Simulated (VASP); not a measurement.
All values below come from PBE GGA, VASP's PBE PAW potentials (set 64) (plane waves; VASP).

Input for VASP

INCAR:
```
SYSTEM=Tl
PREC=Accurate; ENCUT=480; LREAL=.FALSE.
LASPH=.TRUE.
EDIFF=1E-7; NELM=100; ALGO=Normal
LMAXMIX=4
ISMEAR=1; SIGMA=0.1
GGA=PE
ISIF=2
LWAVE=.FALSE.; LCHARG=.FALSE.
```

File KPOINTS:
```
Automatic mesh
0
Gamma
12 12 6
0 0 0
```

File POSCAR:
```
Tl
3.5833410
  0.4999999668  -0.8660253780   0.0000000000
  0.4999999668   0.8660253780   0.0000000000
  0.0000000000   0.0000000000   1.5736636125
Tl
2
direct
  0.3333330000   0.6666670000   0.2411331377
  0.6666670000   0.3333330000   0.7500000000
```

POTCAR, in this order: Tl_d (PBE.64 set). Program: vasp_std.

Output of the run:

File OUTCAR:
```
 ion  position               nearest neighbor table
   1  0.333  0.667  0.241-   2 3.46   2 3.46   2 3.46   2 3.54   2 3.54   2 3.54
   2  0.667  0.333  0.750-   1 3.46   1 3.46   1 3.46   1 3.54   1 3.54   1 3.54
  LATTYP: Found a hexagonal cell.
 ALAT       =     3.5833408606
 C/A-ratio  =     1.5736636737
 Subroutine PRICEL returns:
 Original cell was already a primitive cell.
 Subroutine GETGRP returns: Found 12 space group operations
The static configuration has the point symmetry C_3v.
 The point group associated with its full space group is D_3d.
The dynamic configuration has the point symmetry C_3v.
 Subroutine INISYM returns: Found 12 space group operations
 Subroutine IBZKPT returns following result:
 Found    100 irreducible k-points:

 Following reciprocal coordinates:
            Coordinates               Weight
  0.000000  0.000000  0.000000      1.000000
  0.083333  0.000000  0.000000      6.000000
  0.166667  0.000000  0.000000      6.000000
  0.250000  0.000000  0.000000      6.000000
  0.333333  0.000000  0.000000      6.000000
  0.416667  0.000000  0.000000      6.000000
  0.500000  0.000000  0.000000      3.000000
  0.083333  0.083333  0.000000      6.000000
  0.166667  0.083333  0.000000     12.000000
  0.250000  0.083333  0.000000     12.000000
  0.333333  0.083333  0.000000     12.000000
  0.416667  0.083333  0.000000     12.000000
  0.166667  0.166667  0.000000      6.000000
  0.250000  0.166667  0.000000     12.000000
  0.333333  0.166667  0.000000     12.000000
  0.416667  0.166667  0.000000      6.000000
  0.250000  0.250000  0.000000      6.000000
  0.333333  0.250000  0.000000     12.000000
  0.333333  0.333333  0.000000      2.000000
  0.000000  0.000000  0.166667      2.000000
  0.083333  0.000000  0.166667      6.000000
  0.000000  0.083333  0.166667      6.000000
...
```

**OSZICAR**
```
       N       E                     dE             d eps       ncg     rms          rms(c)
DAV:   1     0.119797307467E+03    0.11980E+03   -0.13789E+04  3440   0.134E+03
DAV:   2    -0.248974037495E+01   -0.12229E+03   -0.12081E+03  3645   0.280E+02
DAV:   3    -0.449043310963E+01   -0.20007E+01   -0.19860E+01  4039   0.322E+01
DAV:   4    -0.450196367055E+01   -0.11531E-01   -0.11530E-01  3789   0.250E+00
DAV:   5    -0.450210827254E+01   -0.14460E-03   -0.14460E-03  3861   0.286E-01    0.229E+00
DAV:   6    -0.446653245225E+01    0.35576E-01   -0.71640E-02  3579   0.220E+00    0.165E+00
DAV:   7    -0.446062238821E+01    0.59101E-02   -0.29119E-02  3574   0.140E+00    0.649E-01
DAV:   8    -0.446029959270E+01    0.32280E-03   -0.17663E-03  3521   0.346E-01    0.334E-02
DAV:   9    -0.446030653099E+01   -0.69383E-05   -0.13831E-05  4074   0.341E-02    0.123E-02
DAV:  10    -0.446031258408E+01   -0.60531E-05   -0.58038E-06  3543   0.217E-02    0.920E-04
DAV:  11    -0.446031270055E+01   -0.11647E-06   -0.15965E-07  2859   0.282E-03    0.520E-04
DAV:  12    -0.446031274599E+01   -0.45445E-07   -0.23990E-08  1882   0.133E-03
   1 F= -.44603127E+01 E0= -.44605102E+01  d E =0.592476E-03
```

### OUTCAR
```
------------------------ aborting loop because EDIFF is reached ----------------------------------------
  FORCE on cell =-STRESS in cart. coord.  units (eV):
  Direction    XX          YY          ZZ          XY          YZ          ZX
  --------------------------------------------------------------------------------------
  Total        0.0716001      0.0716001     -0.0110490     -0.0000000     -0.0000000      0.0000000
  in kB        1.8294363      1.8294364     -0.2823110     -0.0000000     -0.0000000      0.0000000
  external PRESSURE =       1.1255205 kB  Pullay stress =       0.0000000 kB
  volume of cell :       62.71
      direct lattice vectors                 reciprocal lattice vectors
     1.791670381 -3.103264244  0.000000000     0.279069189 -0.161120665  0.000000000
     1.791670381  3.103264244  0.000000000     0.279069189  0.161120665  0.000000000
     0.000000000  0.000000000  5.638973343     0.000000000  0.000000000  0.177337245
 POSITION                                       TOTAL-FORCE (eV/Angst)
 -----------------------------------------------------------------------------------
      1.79167      1.03442      1.35974         0.000000      0.000000      0.129230
      1.79167     -1.03442      4.22923        -0.000000     -0.000000     -0.129230
 -----------------------------------------------------------------------------------
    total drift:                               -0.000000      0.000324     -0.000011
  FREE ENERGIE OF THE ION-ELECTRON SYSTEM (eV)
  ---------------------------------------------------
  free  energy   TOTEN  =        -4.4603127460 eV

  energy  without entropy=       -4.4609052223  energy(sigma->0) =       -4.46051024
```
(Selected blocks of OUTCAR.)

OUTCAR:
```
 val. band max:        5.6110768513   @ k =   0.5000   0.0000   0.1667

 cond. band min:       5.6583545534   @ k =   0.2500   0.2500   0.1667


 Fermi energy:         5.6397688868

 k-point     1 :       0.0000    0.0000    0.0000
  band No.  band energies     occupation
      1      -5.9784      2.00000
      2      -5.8101      2.00000
      3      -5.8101      2.00000
      4      -5.8071      2.00000
      5      -5.7726      2.00000
      6      -5.7726      2.00000
      7      -5.7267      2.00000
      8      -5.7267      2.00000
      9      -5.4449      2.00000
     10      -5.4449      2.00000
     11      -3.8013      2.00000
     12       0.6415      2.00000
     13       3.2284      2.00000
     14      12.8534      0.00000
     15      12.8534      0.00000
     16      14.7853      0.00000
     17      14.7853      0.00000

 k-point     2 :       0.0833    0.0000    0.0000
  band No.  band energies     occupation
      1      -5.9635      2.00000
      2      -5.8419      2.00000
      3      -5.7874      2.00000
      4      -5.7757      2.00000
      5      -5.7674      2.00000
      6      -5.7598      2.00000
      7      -5.7374      2.00000
      8      -5.7289      2.00000
      9      -5.4655      2.00000
     10      -5.4402      2.00000
     11      -3.6823      2.00000
     12       0.7184      2.00000
     13       3.3786      2.00000
     14      11.5151      0.00000
     15      12.3267      0.00000
     16      13.8230      0.00000
     17      15.0600      0.00000

 k-point     3 :       0.1667    0.0000    0.0000
  band No.  band energies     occupation
      1      -5.9558      2.00000
      2      -5.8506      2.00000
      3      -5.7876      2.00000
      4      -5.7733      2.00000
      5      -5.7637      2.00000
      6      -5.7250      2.00000
      7      -5.7114      2.00000
      8      -5.6838      2.00000
      9      -5.5160      2.00000
     10      -5.4291      2.00000
     11      -3.3211      2.00000
...
```

Unless said otherwise, spin-orbit coupling is left out, though it shifts the bands of the heavy elements here.

The compound is Tl in the hcp structure. This cell was strained or had an atom moved on purpose.
